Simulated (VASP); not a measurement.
Runs of VASP 6.6.1 on Be3BAs3. All rows change the cell; the cell of one of them follows. Symmetry: P4/mmm, No. 123, tetragonal system. Conventional cell: a = 4.553 Å, b = 4.553 Å, c = 7.642 Å, α = 90.00°, β = 90.00°, γ = 90.00°. Be (site symmetry 4mm) is surrounded by 1 B at 1.79 Å and 1 As at 2.03 Å. Be (site symmetry 4/mmm) has 4 As at 2.28 Å as nearest neighbours. B (site symmetry 4/mmm) is surrounded by 2 Be at 1.79 Å. Around As (site symmetry mmm) lie 2 Be at 2.28 Å and 2 B at 2.28 Å. As (site symmetry 4/mmm) has 2 Be at 2.03 Å as nearest neighbours. The cell was built by a generator and needn't be a form met in nature.

```tsv
task	cell	k mesh	cutoff (eV)	mesh quality	gap on the mesh (eV)	pressure (GPa)	relaxed volume (Å³/atom)	largest force (eV/Å)
relaxation of cell and atoms	relaxed from: random cell by space group and Wyckoff sites (P4/mmm, No. 123)	8 × 8 × 6	600	not flagged	none	0.0	(a)	-
relaxation of cell and atoms	relaxed from: random cell by space group and Wyckoff sites (P4/mmm, No. 123)	4 × 4 × 2	600	coarse	none	0.0	22.78	-
single point	random cell by space group and Wyckoff sites (P4/mmm, No. 123)	8 × 8 × 6	520	not flagged	none	0.1	-	0.03
single point	random cell by space group and Wyckoff sites (P4/mmm, No. 123)	4 × 4 × 2	520	coarse	none	49.0	-	11.45
```

Alike in all rows: level PBE; potentials or basis VASP PAW PBE potentials, release 64 (Be, B, As); no spin polarisation; smearing gaussian 0.1 eV.

Task: Fill in the values left out.

Result: (a) 22.84.

Caveats: some runs use coarse meshes; the volume moved by over 15 % at a fixed basis, so the end points are rough (some runs); the pressure on the cell as given is tens of GPa (some runs); forces of over 1 eV/Å show positions far from the minimum, so gaps and moduli don't describe the material at rest (some runs).

A k mesh can miss the band edges, and the runs leave out spin-orbit coupling on As.

A gap of «none» marks a metal or a gap under the smearing width.

Wall time of the runs with 7 atoms in the input: PBE single point (2 runs), 20 s to 1.7 min each; PBE cell relaxation (2 runs), 2.5 to 4.2 min each. They ran on one MPI rank of Intel Xeon 6975P-C (Granite Rapids). Launch command: `mpirun -np 1 vasp_std > vasp.out`. Each time covers all that its run computed. The hosts were shared with other jobs, which can slow a run.
